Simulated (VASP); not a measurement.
# BeGeBi2 (P-4m2) in VASP: single point with PBE

Aim: the single point of BeGeBi2 with PBE.

Everything below comes from runs of VASP 6.6.1. Logs are shortened: lines on timing, memory, paths and dates and some standing lists are left out, and cuts for length are marked.

**1. The structure**

The structure is tetragonal, space group P-4m2 (No. 115). The conventional cell has a = 4.229 Å, b = 4.229 Å, c = 5.981 Å, α = 90.00°, β = 90.00°, γ = 90.00°. Be (site symmetry -4m2) is surrounded by 4 Bi at 2.59 Å. Around Ge (site symmetry -4m2) lie 4 Bi at 2.59 Å. Bi (site symmetry 2mm) has 2 Be at 2.59 Å and 2 Ge at 2.59 Å as nearest neighbours.

The cell was built by a generator and needn't be a form met in nature.

**2. Single point, PBE**

The input, INCAR:

```
SYSTEM = BeGeBi2
PREC     = Accurate       ! precision mode
ENCUT    = 520            ! plane-wave cutoff, eV
EDIFF    = 1E-7           ! SCF threshold, eV
ISMEAR   = 0              ! smearing method
SIGMA    = 0.1            ! smearing width, eV
LREAL    = .FALSE.        ! projectors in reciprocal space
LASPH    = .TRUE.         ! aspherical terms in the spheres
NELM     = 80             ! most SCF steps
ALGO     = Normal         ! electronic algorithm
ISIF     = 2              ! what is computed and relaxed
LWAVE    = .FALSE.        ! write WAVECAR
LCHARG   = .FALSE.        ! write CHGCAR
GGA      = PE             ! functional
NBANDS   = 31             ! bands
```

The input, KPOINTS:

```
Automatic mesh
0
G
  4 4 4
  0 0 0
```

The input, POSCAR:

```
BeGeBi2
1.0
    4.2294500000      0.0000000000      0.0000000000
    0.0000000000      4.2294500000      0.0000000000
    0.0000000000      0.0000000000      5.9813500000
Be Ge Bi
1 1 2
Direct
    0.0000000000      0.0000000000      0.0000000000
    0.5000000000      0.5000000000      0.5000000000
    0.0000000000      0.5000000000      0.2500000000
    0.5000000000      0.0000000000      0.7500000000
```

Potentials or basis: VASP PAW PBE potentials, release 64 (Be, Ge_d, Bi_d).

On the command line:

```sh
$ cat potpaw_PBE.64/Be/POTCAR potpaw_PBE.64/Ge_d/POTCAR potpaw_PBE.64/Bi_d/POTCAR > POTCAR
$ mpirun -np 1 vasp_std > vasp.out
```

OUTCAR:

```text
SYSTEM = BeGeBi2
   PREC = Accurate
   ENCUT = 520
   EDIFF = 1E-7
   ISMEAR = 0
   LREAL = .FALSE.
   LASPH = .TRUE.
   NELM = 80
   ISIF = 2
   GGA = PE

 ion  position               nearest neighbor table
   1  0.000  0.000  0.000-   3 2.59   4 2.59   3 2.59   4 2.59
   2  0.500  0.500  0.500-   3 2.59   4 2.59   4 2.59   3 2.59
   3  0.000  0.500  0.250-   1 2.59   2 2.59   1 2.59   2 2.59
   4  0.500  0.000  0.750-   1 2.59   2 2.59   2 2.59   1 2.59

  LATTYP: Found a simple tetragonal cell.
 ALAT       =     4.2294500000
 C/A-ratio  =     1.4142146142

  Lattice vectors:

 A1 = (   4.2294500000,   0.0000000000,   0.0000000000)
 A2 = (   0.0000000000,   4.2294500000,   0.0000000000)
 A3 = (   0.0000000000,   0.0000000000,   5.9813500000)

Analysis of symmetry for initial positions (statically):
=====================================================================
 Subroutine PRICEL returns:
 Original cell was already a primitive cell.

 Routine SETGRP: Setting up the symmetry group for a
 simple tetragonal supercell.

 Subroutine GETGRP returns: Found  8 space group operations
 (whereof  8 operations were pure point group operations)
 out of a pool of 16 trial point group operations.

The static configuration has the point symmetry D_2d.

Analysis of symmetry for dynamics (positions and initial velocities):
=====================================================================
 Subroutine PRICEL returns:
 Original cell was already a primitive cell.

 Routine SETGRP: Setting up the symmetry group for a
 simple tetragonal supercell.

 Subroutine GETGRP returns: Found  8 space group operations
 (whereof  8 operations were pure point group operations)
 out of a pool of 16 trial point group operations.

The dynamic configuration has the point symmetry D_2d.

 Subroutine INISYM returns: Found  8 space group operations
 (whereof  8 operations are pure point group operations),
 and found     1 'primitive' translations

----------------------------------------------------------------------------------------

                                     Primitive cell

  volume of cell :     106.9959

  direct lattice vectors                    reciprocal lattice vectors
[... 81 lines left out ...]
   LASPH  =      T    aspherical Exc in radial PAW
   ENCUT  =  520.0 eV  38.22 Ry    6.18 a.u.   7.86  7.86 11.12*2*pi/ulx,y,z
   NELM   =     80;   NELMIN=  2; NELMDL= -5     # of ELM steps
   EDIFF  = 0.1E-06   stopping-criterion for ELM
   LREAL  =      F    real-space projection
   EDIFFG = 0.1E-05   stopping-criterion for IOM
   NSW    =      0    number of steps for IOM
   IBRION =     -1    ionic relax: 0-MD 1-quasi-New 2-CG
   NFREE  =      0    steps in history (QN), initial steepest desc. (CG)
   ISIF   =      2    stress and relaxation
   ISYM   =      2    0-nonsym 1-usesym 2-fastsym
   POTIM  = 0.5000    time-step for ionic-motion
   TEBEG  =    0.0;   TEEND  =   0.0 temperature during run
   PSTRESS=    0.0 pullay stress
   NELECT =      46.0000    total number of electrons
   NUPDOWN=      -1.0000    fix difference up-down
   EMIN   =  10.00;   EMAX   =-10.00  energy-range for DOS
   EFERMI =   0.00;   METHOD = LEGACY
   ISMEAR =     0;   SIGMA  =   0.10  broadening in eV -4-tet -1-fermi 0-gaus
   EFERMI_NEDOS =   21; number of points for ismear=-14 and -15
   IALGO  =     38    algorithm
   IMIX   =      4    mixing-type and parameters
     AMIX     =   0.40;   BMIX     =  1.00
     AMIX_MAG =   1.60;   BMIX_MAG =  1.00
  volume/ion in A,a.u.               =      26.75       180.51
  Fermi-wavevector in a.u.,A,eV,Ry     =   1.235583  2.334912 20.771529  1.526664
  Thomas-Fermi vector in A             =   2.370226
   LORBIT       =      0    0 simple, 1 ext, 2 COOP (PROOUT), +10 PAW based schemes
   GGA     = PE    functional components
   LHFCALC =     F    Hartree Fock is set to
   AEXX    =    0.0000 exact exchange contribution
   IVDW    =     0    specifies the selected vdW correction
   LEPSILON=     F    determine dielectric tensor
   LRPA    =     F    only Hartree local field effects (RPA)
 non-spin polarized calculation
 Gauss-broadening in eV      SIGMA  =   0.10
  energy-cutoff  :      520.00
  volume of cell :      107.00
 maximum number of plane-waves:      2916
 NGX is ok and might be reduce to    32
   NGX = 15   NGY = 15   NGZ = 23

 number of electron      46.0000007 magnetization

 Free energy of the ion-electron system (eV)
  ---------------------------------------------------
  ext. energy  EPLUGINS =         0.00000000
  ---------------------------------------------------
  free energy    TOTEN  =       -14.32639972 eV

  energy without entropy =      -14.32175185  energy(sigma->0) =      -14.32407579

 E-fermi :   5.6921     XC(G=0):  -9.3382

 val. band max:        5.6543914540   @ k =   0.0000   0.0000   0.0000
 cond. band min:       5.8260339581   @ k =   0.2500   0.0000   0.2500
 fundamental gap:      0.1716425042
 Fermi energy:         5.6920642338

 k-point     1 :       0.0000    0.0000    0.0000
  band No.  band energies     occupation
      1     -19.4746      2.00000
      2     -19.4746      2.00000
      3     -19.4617      2.00000
      4     -19.4438      2.00000
      5     -19.4245      2.00000
      6     -17.0964      2.00000
[... 601 lines left out ...]
     30      10.5189      0.00000
     31      11.4083      0.00000

------------------------ aborting loop because EDIFF is reached ----------------------------------------

  FORCE on cell =-STRESS in cart. coord.  units (eV):
  Direction    XX          YY          ZZ          XY          YZ          ZX
  --------------------------------------------------------------------------------------
  -------------------------------------------------------------------------------------
  Total        4.6061565      4.6061565      3.9840305      0.0000000      0.0000000      0.0000000
  in kB       68.9735008     68.9735008     59.6576626      0.0000000      0.0000000      0.0000000
  external PRESSURE =      65.8682214 kB  Pullay stress =       0.0000000 kB

 VOLUME and BASIS-vectors are now :
 -----------------------------------------------------------------------------
  energy-cutoff  :      520.00
  volume of cell :      107.00
      direct lattice vectors                 reciprocal lattice vectors
     4.229450000  0.000000000  0.000000000     0.236437362  0.000000000  0.000000000
     0.000000000  4.229450000  0.000000000     0.000000000  0.236437362  0.000000000
     0.000000000  0.000000000  5.981350000     0.000000000  0.000000000  0.167186338

 POSITION                                       TOTAL-FORCE (eV/Angst)
 -----------------------------------------------------------------------------------
      0.00000      0.00000      0.00000         0.000000     -0.000000      0.000000
      2.11472      2.11472      2.99067         0.000000      0.000000      0.000000
      0.00000      2.11472      1.49534         0.000000     -0.000000     -2.521556
      2.11472      0.00000      4.48601         0.000000     -0.000000      2.521556
 -----------------------------------------------------------------------------------
    total drift:                                0.000000      0.000000     -0.000000

  FREE ENERGIE OF THE ION-ELECTRON SYSTEM (eV)
  ---------------------------------------------------
  free  energy   TOTEN  =       -14.3263997240 eV

  energy  without entropy=      -14.3217518508  energy(sigma->0) =      -14.32407579
```

Run time: 24 s. Hardware: 1 thread of Intel Xeon 6975P-C (Granite Rapids), shared host; peak memory 0.23 GiB.

What came out:

| Item | Value |
| --- | --- |
| Free energy | -14.3264 eV |
| Pressure | 6.6 GPa |
| Largest force | 2.522 eV/Å |
| Band gap on the k mesh | none (metal or under the smearing width) |

Forces in eV/Å, atoms in the order of the input:
```
Be   0.000  0.000  0.000
Ge   0.000  0.000  0.000
Bi   0.000  0.000 -2.522
Bi   0.000  0.000  2.522
```

Caveat: the k mesh is coarse (spacing up to 0.37 Å⁻¹), so the values aren't converged; spin-orbit coupling is left out, which moves the levels of the heavy elements; forces of over 1 eV/Å show positions far from the minimum, so gaps and moduli don't describe the material at rest.
